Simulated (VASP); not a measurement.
# TaO3 (P6_3/mmc) in VASP: single point with r2SCAN

Aim: the single point of TaO3 with r2SCAN.

Everything below comes from runs of VASP 6.6.1. Logs are shortened: lines on timing, memory, paths and dates and some standing lists are left out, and cuts for length are marked.

## (1) The cell of the first run

It takes space group P6_3/mmc (No. 194, hexagonal). Conventional cell: a = 4.620 Å, b = 4.620 Å, c = 3.702 Å, α = 90.00°, β = 90.00°, γ = 120.00°. Ta (site symmetry -6m2) has 12 O at 2.22 to 2.31 Å within 2.9 Å. O (site symmetry mm2) has 8 O at 2.13 to 2.49 Å and 4 Ta at 2.22 to 2.31 Å within 2.8 Å.

## (2) Single point, r2SCAN, collinear spin, ferrimagnetic start

Input file POSCAR:

```
TaO3
1.0
    4.6200613231      0.0000000000      0.0000000000
   -2.3100306615      4.0010904729      0.0000000000
    0.0000000000      0.0000000000      3.7017395500
Ta O
2 6
Direct
    0.3333333333      0.6666666667      0.2500000000
    0.6666666667      0.3333333333      0.7500000000
    0.8202979338      0.6405958677      0.2500000000
    0.1797020662      0.8202979338      0.7500000000
    0.3594041323      0.1797020662      0.2500000000
    0.1797020662      0.3594041323      0.7500000000
    0.8202979338      0.1797020662      0.2500000000
    0.6405958677      0.8202979338      0.7500000000
```

Input file INCAR.step1:

```
SYSTEM = TaO3
PREC = Accurate ; ENCUT = 520
ISMEAR = 0 ; SIGMA = 0.1
LREAL = .FALSE. ; LASPH = .TRUE.
NELM = 150 ; ISPIN = 2
MAGMOM = 1.2 1.2 -0.94 -0.94 -0.94 -0.94 -0.94 -0.94 ; LMAXMIX = 4
NBANDS = 43 ; GGA = PE
ALGO = Normal ; EDIFF = 1E-4
LWAVE = .TRUE. ; LCHARG = .FALSE.
```

Input file INCAR.step2:

```
SYSTEM = TaO3
PREC = Accurate ; ENCUT = 520
EDIFF = 1E-7 ; ISMEAR = 0
SIGMA = 0.1 ; LREAL = .FALSE.
LASPH = .TRUE. ; NELM = 150
ALGO = Normal ; ISIF = 2
LWAVE = .FALSE. ; LCHARG = .FALSE.
ISPIN = 2 ; MAGMOM = 1.2 1.2 -0.94 -0.94 -0.94 -0.94 -0.94 -0.94
LORBIT = 11 ; LMAXMIX = 4
METAGGA = R2SCAN ; LMIXTAU = .TRUE.
NBANDS = 43 ; ISTART = 1
```

Input file KPOINTS:

```
Automatic mesh
0
G
  6 6 4
  0 0 0
```

Potentials or basis: VASP PAW PBE potentials, release 64 (Ta_pv, O).

Launch:

```console
$ cat potpaw_PBE.64/Ta_pv/POTCAR potpaw_PBE.64/O/POTCAR > POTCAR
$ cp INCAR.step1 INCAR
$ mpirun -np 1 vasp_std > vasp.out
$ cp INCAR.step2 INCAR
$ mpirun -np 1 vasp_std > vasp.out
```

OUTCAR:

```text
SYSTEM = TaO3
   PREC = Accurate
   ENCUT = 520
   EDIFF = 1E-7
   ISMEAR = 0
   LREAL = .FALSE.
   LASPH = .TRUE.
   NELM = 150
   ISIF = 2
   ISPIN = 2
   LORBIT = 11
   METAGGA = R2SCAN
   ISTART = 1

 ion  position               nearest neighbor table
   1  0.333  0.667  0.250-   4 2.22   4 2.22   8 2.22   8 2.22   6 2.22   6 2.22   3 2.31   3 2.31
                             5 2.31   5 2.31   7 2.31   7 2.31   2 3.25   2 3.25   2 3.25   2 3.25
   2  0.667  0.333  0.750-   7 2.22   7 2.22   5 2.22   5 2.22   3 2.22   3 2.22   6 2.31   6 2.31
                             8 2.31   8 2.31   4 2.31   4 2.31   1 3.25   1 3.25   1 3.25   1 3.25
   3  0.820  0.641  0.250-   2 2.22   2 2.22   1 2.31   1 2.31
   4  0.180  0.820  0.750-   1 2.22   1 2.22   2 2.31   2 2.31
   5  0.359  0.180  0.250-   2 2.22   2 2.22   1 2.31   1 2.31
   6  0.180  0.359  0.750-   1 2.22   1 2.22   2 2.31   2 2.31
   7  0.820  0.180  0.250-   2 2.22   2 2.22   1 2.31   1 2.31
   8  0.641  0.820  0.750-   1 2.22   1 2.22   2 2.31   2 2.31

  LATTYP: Found a hexagonal cell.
 ALAT       =     4.6200613231
 C/A-ratio  =     0.8012316918

  Lattice vectors:

 A1 = (   4.6200613231,   0.0000000000,   0.0000000000)
 A2 = (  -2.3100306615,   4.0010904729,   0.0000000000)
 A3 = (   0.0000000000,   0.0000000000,   3.7017395500)

Analysis of symmetry for initial positions (statically):
=====================================================================
 Subroutine PRICEL returns:
 Original cell was already a primitive cell.

 Routine SETGRP: Setting up the symmetry group for a
 hexagonal supercell.

 Subroutine GETGRP returns: Found 24 space group operations
 (whereof 12 operations were pure point group operations)
 out of a pool of 24 trial point group operations.

The static configuration has the point symmetry D_3d.
 The point group associated with its full space group is D_6h.

Analysis of symmetry for dynamics (positions and initial velocities):
=====================================================================
 Subroutine PRICEL returns:
 Original cell was already a primitive cell.

 Routine SETGRP: Setting up the symmetry group for a
 hexagonal supercell.

 Subroutine GETGRP returns: Found 24 space group operations
 (whereof 12 operations were pure point group operations)
 out of a pool of 24 trial point group operations.

The dynamic configuration has the point symmetry D_3d.
 The point group associated with its full space group is D_6h.

Analysis of structural, dynamic, and magnetic symmetry:
=====================================================================
 Subroutine PRICEL returns:
 Original cell was already a primitive cell.

 Routine SETGRP: Setting up the symmetry group for a
 hexagonal supercell.

 Subroutine GETGRP returns: Found 24 space group operations
 (whereof 12 operations were pure point group operations)
 out of a pool of 24 trial point group operations.

The overall configuration has the point symmetry D_3d.
 The point group associated with its full space group is D_6h.

 Subroutine INISYM returns: Found 24 space group operations
 (whereof 12 operations are pure point group operations),
 and found     1 'primitive' translations

----------------------------------------------------------------------------------------

                                     Primitive cell

  volume of cell :      68.4277

  direct lattice vectors                    reciprocal lattice vectors
     4.620061323  0.000000000  0.000000000     0.216447343  0.124965932  0.000000000
    -2.310030661  4.001090473  0.000000000     0.000000000  0.249931864  0.000000000
     0.000000000  0.000000000  3.701739550     0.000000000  0.000000000  0.270143263

  length of vectors
     4.620061323  4.620061323  3.701739550     0.249931864  0.249931864  0.270143263

  position of ions in fractional coordinates (direct lattice)
     0.333333333  0.666666667  0.250000000
     0.666666667  0.333333333  0.750000000
     0.820297934  0.640595868  0.250000000
     0.179702066  0.820297934  0.750000000
     0.359404132  0.179702066  0.250000000
     0.179702066  0.359404132  0.750000000
     0.820297934  0.179702066  0.250000000
     0.640595868  0.820297934  0.750000000

  ion indices of the primitive-cell ions
[... 64 lines left out ...]
   ions per type =               2   6
   NGX,Y,Z   is equivalent  to a cutoff of  12.95, 12.95, 12.57 a.u.
   NGXF,Y,Z  is equivalent  to a cutoff of  25.91, 25.91, 25.15 a.u.
 SYSTEM =  TaO3
   PREC   = accura    normal or accurate (medium, high low for compatibility)
   ISTART =      1    job   : 0-new  1-cont  2-samecut
   ICHARG =      0    charge: 1-file 2-atom 10-const
   ISPIN  =      2    spin polarized calculation?
   LNONCOLLINEAR =      F non collinear calculations
   LSORBIT =      F    spin-orbit coupling
   LASPH  =      T    aspherical Exc in radial PAW
   ENCUT  =  520.0 eV  38.22 Ry    6.18 a.u.   8.59  8.59  6.88*2*pi/ulx,y,z
   NELM   =    150;   NELMIN=  2; NELMDL=  0     # of ELM steps
   EDIFF  = 0.1E-06   stopping-criterion for ELM
   LREAL  =      F    real-space projection
   EDIFFG = 0.1E-05   stopping-criterion for IOM
   NSW    =      0    number of steps for IOM
   IBRION =     -1    ionic relax: 0-MD 1-quasi-New 2-CG
   NFREE  =      0    steps in history (QN), initial steepest desc. (CG)
   ISIF   =      2    stress and relaxation
   ISYM   =      2    0-nonsym 1-usesym 2-fastsym
   POTIM  = 0.5000    time-step for ionic-motion
   TEBEG  =    0.0;   TEEND  =   0.0 temperature during run
   PSTRESS=    0.0 pullay stress
   NELECT =      58.0000    total number of electrons
   NUPDOWN=      -1.0000    fix difference up-down
   EMIN   =  10.00;   EMAX   =-10.00  energy-range for DOS
   EFERMI =   0.00;   METHOD = LEGACY
   ISMEAR =     0;   SIGMA  =   0.10  broadening in eV -4-tet -1-fermi 0-gaus
   EFERMI_NEDOS =   21; number of points for ismear=-14 and -15
   IALGO  =     38    algorithm
   IMIX   =      4    mixing-type and parameters
     AMIX     =   0.40;   BMIX     =  1.00
     AMIX_MAG =   1.60;   BMIX_MAG =  1.00
  volume/ion in A,a.u.               =       8.55        57.72
  Fermi-wavevector in a.u.,A,eV,Ry     =   1.549317  2.927784 32.659178  2.400382
  Thomas-Fermi vector in A             =   2.654141
   LORBIT       =     11    0 simple, 1 ext, 2 COOP (PROOUT), +10 PAW based schemes
   METAGGA = R2SCAN    functional components
   LHFCALC =     F    Hartree Fock is set to
   AEXX    =    0.0000 exact exchange contribution
   IVDW    =     0    specifies the selected vdW correction
   LEPSILON=     F    determine dielectric tensor
   LRPA    =     F    only Hartree local field effects (RPA)
 spin polarized calculation
 Gauss-broadening in eV      SIGMA  =   0.10
  energy-cutoff  :      520.00
  volume of cell :       68.43
 maximum number of plane-waves:      1862
 NGX is ok and might be reduce to    36
   NGX = 17   NGY = 17   NGZ = 13

 number of electron      57.9999986 magnetization      -1.9999872

 Free energy of the ion-electron system (eV)
  ---------------------------------------------------
  ext. energy  EPLUGINS =         0.00000000
  ---------------------------------------------------
  free energy    TOTEN  =      -144.65304702 eV

  energy without entropy =     -144.64640120  energy(sigma->0) =     -144.64972411

 E-fermi :   6.2821     XC(G=0): -14.0138

 val. band max:        6.2814720665   @ k =   0.0000   0.0000   0.0000
 cond. band min:       6.2946231261   @ k =   0.3333   0.3333   0.2500
 fundamental gap:      0.0131510596
 Fermi energy:         6.2821222192

 spin component 1

 k-point     1 :       0.0000    0.0000    0.0000
  band No.  band energies     occupation
      1     -31.2838      1.00000
      2     -31.2838      1.00000
      3     -31.1030      1.00000
      4     -31.0847      1.00000
      5     -31.0847      1.00000
      6     -30.9165      1.00000
[... 913 lines left out ...]
     40      11.5753      0.00000
     41      15.1365      0.00000
 Fermi energy:         6.2821222192

 spin component 2

 k-point     1 :       0.0000    0.0000    0.0000
  band No.  band energies     occupation
      1     -31.1960      1.00000
      2     -31.1960      1.00000
      3     -30.9984      1.00000
      4     -30.9984      1.00000
      5     -30.9960      1.00000
      6     -30.8110      1.00000
[... 913 lines left out ...]
     40      11.4154      0.00000
     41      15.0308      0.00000
 [bands above 41 left out]

------------------------ aborting loop because EDIFF is reached ----------------------------------------

  FORCE on cell =-STRESS in cart. coord.  units (eV):
  Direction    XX          YY          ZZ          XY          YZ          ZX
  --------------------------------------------------------------------------------------
  -------------------------------------------------------------------------------------
  Total        0.6892350      0.6892350      0.9112557      0.0000000      0.0000000      0.0000000
  in kB       16.1378605     16.1378605     21.3362883      0.0000000      0.0000000      0.0000000
  external PRESSURE =      17.8706698 kB  Pullay stress =       0.0000000 kB

 VOLUME and BASIS-vectors are now :
 -----------------------------------------------------------------------------
  energy-cutoff  :      520.00
  volume of cell :       68.43
      direct lattice vectors                 reciprocal lattice vectors
     4.620061323  0.000000000  0.000000000     0.216447343  0.124965932  0.000000000
    -2.310030661  4.001090473  0.000000000     0.000000000  0.249931864  0.000000000
     0.000000000  0.000000000  3.701739550     0.000000000  0.000000000  0.270143263

 POSITION                                       TOTAL-FORCE (eV/Angst)
 -----------------------------------------------------------------------------------
     -0.00000      2.66739      0.92543        -0.000000     -0.000000     -0.000000
      2.31003      1.33370      2.77630         0.000000     -0.000000     -0.000000
      2.31003      2.56308      0.92543         0.000000      0.044675     -0.000000
     -1.06468      3.28209      2.77630        -0.038690      0.022338     -0.000000
      1.24535      0.71900      0.92543        -0.038690     -0.022338      0.000000
      0.00000      1.43801      2.77630        -0.000000     -0.044675      0.000000
      3.37471      0.71900      0.92543         0.038690     -0.022338      0.000000
      1.06468      3.28209      2.77630         0.038690      0.022338     -0.000000
 -----------------------------------------------------------------------------------
    total drift:                               -0.000001      0.000000     -0.000000

  FREE ENERGIE OF THE ION-ELECTRON SYSTEM (eV)
  ---------------------------------------------------
  free  energy   TOTEN  =      -144.6530470192 eV

  energy  without entropy=     -144.6464011983  energy(sigma->0) =     -144.64972411

 total charge

# of ion       s       p       d       tot
------------------------------------------
    1        0.269   6.208   1.938   8.415
    2        0.269   6.208   1.938   8.415
    3        1.607   3.408   0.000   5.015
    4        1.607   3.408   0.000   5.015
    5        1.607   3.408   0.000   5.015
    6        1.607   3.408   0.000   5.015
    7        1.607   3.408   0.000   5.015
    8        1.607   3.408   0.000   5.015
--------------------------------------------------
tot         10.183  32.862   3.875  46.920

 magnetization (x)

# of ion       s       p       d       tot
------------------------------------------
    1        0.008   0.003   0.109   0.119
    2        0.008   0.003   0.109   0.119
    3       -0.005  -0.339   0.000  -0.344
    4       -0.005  -0.339   0.000  -0.344
    5       -0.005  -0.339   0.000  -0.344
    6       -0.005  -0.339   0.000  -0.344
    7       -0.005  -0.339   0.000  -0.344
    8       -0.005  -0.339   0.000  -0.344
--------------------------------------------------
tot         -0.014  -2.028   0.217  -1.825
```

It took 6.9 min on 1 thread of Intel Xeon Platinum 8375C at 2.90GHz (Ice Lake), shared host; peak memory 0.27 GiB.

What came out:

- Free energy: -144.6530 eV
- Pressure: 1.8 GPa
- Largest force: 0.045 eV/Å
- Band gap on the k mesh: zero (filled and empty bands overlap)
- Net moment: -2.00 μB per cell
- Site moments: Ta +0.12; O -0.34 μB
- Valence electrons inside the program's atomic spheres: Ta 8.41; O 5.01

Forces on the atoms (eV/Å):
```
Ta   0.000  0.000  0.000
Ta   0.000  0.000  0.000
O    0.000  0.045  0.000
O   -0.039  0.022  0.000
O   -0.039 -0.022  0.000
O    0.000 -0.045  0.000
O    0.039 -0.022  0.000
O    0.039  0.022  0.000
```

Levels at points of the mesh, in eV from the Fermi level:
Spin up:
```tsv
k point	band 26	band 27	band 28	band 29	band 30	band 31
(0.00, 0.00, 0.00)	0.00	0.53	0.53	1.08	1.08	2.07
(0.50, 0.00, 0.00)	-1.80	-1.77	-1.16	0.32	1.24	2.30
(0.00, 0.00, 0.50)	-1.28	0.39	0.39	0.39	0.39	2.59
(0.50, 0.00, 0.50)	-1.83	-0.62	-0.62	0.04	0.04	2.71
```
Spin down:
```tsv
k point	band 27	band 28	band 29	band 30	band 31	band 32	band 33	band 34
(0.00, 0.00, 0.00)	-0.82	-0.60	-0.49	-0.49	1.73	1.73	2.96	3.15
(0.50, 0.00, 0.00)	-2.50	-2.07	-1.27	-0.40	2.21	3.43	4.03	4.25
(0.00, 0.00, 0.50)	-0.95	-0.95	-0.95	-0.95	2.51	2.51	2.51	2.51
(0.50, 0.00, 0.50)	-1.33	-1.33	-1.07	-1.07	2.70	2.70	3.71	3.71
```

Caveat: the k points lie up to 0.42 Å⁻¹ apart, too coarse for converged energies and pressures of a metal; the PAW data sets were made with another functional, which shifts forces and pressure a little; spin-orbit coupling is left out, which moves the levels of the heavy elements.
